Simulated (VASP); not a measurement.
VASP runs on HfB2 (AlB2 type) share one base input (PBE GGA, plane waves, VASP's PBE PAW potentials (set 64)) and change the settings named in each case.

**POSCAR**
```
HfB2
1
    1.5695010000    -2.7858320000     0.0000000000
    1.5695010000     2.7858320000     0.0000000000
    0.0000000000     0.0000000000     3.4233860000
Hf B
1 2
Direct
  0.0000000000   0.0000000000   0.0000000000
  0.3333330000   0.6666670000   0.5000000000
  0.6731810000   0.3398470000   0.5000000000
```

### INCAR
```
# general
SYSTEM  = HfB2
PREC    = Accurate
ENCUT   = 520   # plane-wave cut-off (eV)
LREAL   = .FALSE.
LASPH   = .TRUE.

# electronic loop
EDIFF   = 1E-6   # SCF stop (eV)
NELM    = 100
ALGO    = Normal   # blocked Davidson
LMAXMIX = 6   # l cut-off of mixed one-centre charges

# smearing
ISMEAR  = 1
SIGMA   = 0.1   # width (eV)

# functional
GGA     = PE   # PBE

# ions
ISIF    = 2   # forces and stress, cell fixed

# output
LWAVE   = .FALSE.
LCHARG  = .FALSE.
```

KPOINTS:
```
Automatic mesh
0
Gamma
10 10 8
0 0 0
```

POTCAR, in this order: Hf_pv B (PBE.64 set). Program: vasp_std.

```tsv
change	E(σ→0) (eV/atom)	pressure (GPa)	largest force (eV/Å)
base run	-8.7864	-1.17	0.314
GGA = PS	-9.2714	-6.56	0.314
GGA = 91	-8.7444	-0.39	0.309
GGA = RP	-8.4146	2.88	0.320
GGA = RE	-8.4958	1.88	0.318
IVDW = 13	-9.0941	…	0.314
GGA removed, LMIXTAU = .TRUE., METAGGA = TPSS	-10.2085	…	…
```

Problem. Complete the blanks.

Solution. 
- IVDW = 13, pressure (GPa): -6.91
- GGA removed, LMIXTAU = .TRUE., METAGGA = TPSS, pressure (GPa): -4.18
- GGA removed, LMIXTAU = .TRUE., METAGGA = TPSS, largest force (eV/Å): 0.324

Energies of different potentials or functionals have different zeros. Unless said otherwise, spin-orbit coupling is left out, though it shifts the bands of the heavy elements here.

Left out are runs that ran out of time, are held back, or changed the cell or the kind of run, fixed moments of cells without a moment, rows past the twelfth, gaps on odd meshes, pressures of charged cells and columns that move by less than the noise.

The compound is HfB2 in the AlB2 type structure. The cell was not relaxed at this level, it is distorted from the ideal structure.
